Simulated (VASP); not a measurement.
A convergence study with VASP on Cu$_{3}$Au (L1_2): a few settings are varied, all else stays as given below, so the limit is that of these other settings. The cell's lengths are 1 % over those of the tabulated start and one atom is moved, so it is off equilibrium.

```xyz
4
Lattice="3.7875 0.0000 0.0000 0.0000 3.7875 0.0000 0.0000 0.0000 3.7875" Properties=species:S:1:pos:R:3 pbc="T T T"
Cu     0.0000     1.8937     1.8937
Cu     1.8937     0.0000     1.8937
Cu     1.8937     1.8937     0.0000
Au     0.0606     0.0000     0.0000
```

Method: PBE GGA, VASP's PBE PAW potentials (set 64) (plane waves; VASP). The last row used: 900 eV cut-off, 7×7×7 Γ-centred mesh, first-order Methfessel-Paxton smearing of 0.10 eV, potentials Cu_pv Au.

Energies of different potentials or hybrids have different zeros.

| setting | E (eV/atom) | pressure (GPa) | plane waves |
|---|---|---|---|
| ENCUT = 300, POTCAR Cu Au | -3.6442 | -2.39 | 659 |
| ENCUT = 400, POTCAR Cu Au | -3.6427 | -0.91 | 1021 |
| ENCUT = 520, POTCAR Cu Au | -3.6420 | -0.42 | 1474 |
| ENCUT = 700, POTCAR Cu Au | ___ | ___ | 2302 |
| ENCUT = 900, POTCAR Cu Au | -3.6420 | -0.30 | 3349 |
| ENCUT = 300, POTCAR Cu_pv Au | -3.3533 | -94.89 | 659 |
| ENCUT = 400, POTCAR Cu_pv Au | ___ | ___ | 1021 |
| ENCUT = 520, POTCAR Cu_pv Au | -3.6537 | -2.07 | 1474 |
| ENCUT = 700, POTCAR Cu_pv Au | -3.6532 | -0.57 | 2302 |
| ENCUT = 900, POTCAR Cu_pv Au | -3.6528 | -0.57 | 3349 |

Fill in the missing entries.

- ENCUT = 700, POTCAR Cu Au, E (eV/atom): -3.6419
- ENCUT = 700, POTCAR Cu Au, pressure (GPa): -0.36
- ENCUT = 400, POTCAR Cu_pv Au, E (eV/atom): -3.6573
- ENCUT = 400, POTCAR Cu_pv Au, pressure (GPa): -1.85

Left out are rungs that failed or repeat a setting and relaxations that didn't move; long series are thinned to 24 rows.

The compound is Cu3Au in the L1_2 structure. The cell was not relaxed at this level, it is distorted from the ideal structure.
